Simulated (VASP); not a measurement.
Computed with optB86b-vdW, VASP's PBE PAW potentials (set 64) (plane waves; VASP).

The input files of a VASP run:

POSCAR:
```
HgS
1
    0.0000000000     2.9134774419     2.9134774419
    2.9134774419     0.0000000000     2.9134774419
    2.9134774419     2.9134774419     0.0000000000
Hg S
1 1
Direct
  0.0000000000   0.0000000000   0.0000000000
  0.2500000000   0.2500000000   0.2500000000
```

### KPOINTS
```
Automatic
0
G
11 11 11
0 0 0
```

**INCAR**
```
AGGAC  =  0.0
ALGO  =  Normal
EDIFF  =  1E-7
ENCUT  =  520
GGA  =  MK
ISIF  =  2
ISMEAR  =  1
LASPH  =  .TRUE.
LCHARG  =  .FALSE.
LMAXMIX  =  6
LREAL  =  .FALSE.
LUSE_VDW  =  .TRUE.
LWAVE  =  .FALSE.
NELM  =  100
PARAM1  =  0.1234
PARAM2  =  1.0
PREC  =  Accurate
SIGMA  =  0.1
SYSTEM  =  HgS
```

POTCAR, in this order: Hg S (PBE.64 set). Program: vasp_std.

Output of the run:

OSZICAR:
```
       N       E                     dE             d eps       ncg     rms          rms(c)
DAV:   1     0.121934050752E+03    0.12193E+03   -0.89650E+03  1472   0.126E+03
DAV:   2     0.433426509033E+01   -0.11760E+03   -0.11087E+03  1631   0.289E+02
DAV:   3    -0.784682361007E+00   -0.51189E+01   -0.50572E+01  1756   0.622E+01
DAV:   4    -0.824735907841E+00   -0.40054E-01   -0.40041E-01  1656   0.579E+00
DAV:   5    -0.825291989378E+00   -0.55608E-03   -0.55608E-03  1736   0.680E-01    0.112E+01
DAV:   6    -0.398009699850E+00    0.42728E+00   -0.91909E-01  2184   0.151E+01    0.838E+00
DAV:   7    -0.391193447440E+00    0.68163E-02   -0.18713E-01  1496   0.366E+00    0.371E+00
DAV:   8    -0.388939751044E+00    0.22537E-02   -0.22630E-02  1576   0.228E+00    0.317E-01
DAV:   9    -0.388556919270E+00    0.38283E-03   -0.32422E-03  1691   0.999E-01    0.114E-01
DAV:  10    -0.388555131664E+00    0.17876E-05   -0.25434E-04  1561   0.228E-01    0.581E-02
DAV:  11    -0.388559680897E+00   -0.45492E-05   -0.26513E-05  1641   0.454E-02    0.560E-02
DAV:  12    -0.388566534069E+00   -0.68532E-05   -0.15175E-05  1511   0.291E-02    0.258E-02
DAV:  13    -0.388569005629E+00   -0.24716E-05   -0.11023E-05  1496   0.420E-02    0.220E-02
DAV:  14    -0.388568904185E+00    0.10144E-06   -0.11436E-06  1601   0.911E-03    0.128E-02
DAV:  15    -0.388568666392E+00    0.23779E-06   -0.13994E-06  1556   0.750E-03    0.130E-02
DAV:  16    -0.388568610207E+00    0.56185E-07   -0.12778E-07   793   0.263E-03
   1 F= -.38856861E+00 E0= -.38861553E+00  d E =0.140755E-03
```

OUTCAR:
```
------------------------ aborting loop because EDIFF is reached ----------------------------------------
  FORCE on cell =-STRESS in cart. coord.  units (eV):
  Direction    XX          YY          ZZ          XY          YZ          ZX
  --------------------------------------------------------------------------------------
  Total        1.2330451      1.2330451      1.2330451     -0.0000000      0.0000000      0.0000000
  in kB       39.9415191     39.9415191     39.9415191     -0.0000000      0.0000000      0.0000000
  external PRESSURE =      39.9415191 kB  Pullay stress =       0.0000000 kB
  volume of cell :       49.46
      direct lattice vectors                 reciprocal lattice vectors
     0.000000000  2.913477442  2.913477442    -0.171616225  0.171616225  0.171616225
     2.913477442  0.000000000  2.913477442     0.171616225 -0.171616225  0.171616225
     2.913477442  2.913477442  0.000000000     0.171616225  0.171616225 -0.171616225
  FREE ENERGIE OF THE ION-ELECTRON SYSTEM (eV)
  ---------------------------------------------------
  free  energy   TOTEN  =        -0.3885686102 eV

  energy  without entropy=       -0.3887093652  energy(sigma->0) =       -0.38861553
```
(Selected blocks of OUTCAR.)

The compound is HgS in the zinc blende structure, metacinnabar; cinnabar is the stable form. This cell is one point of a volume scan, at 0.94 of the reference volume.
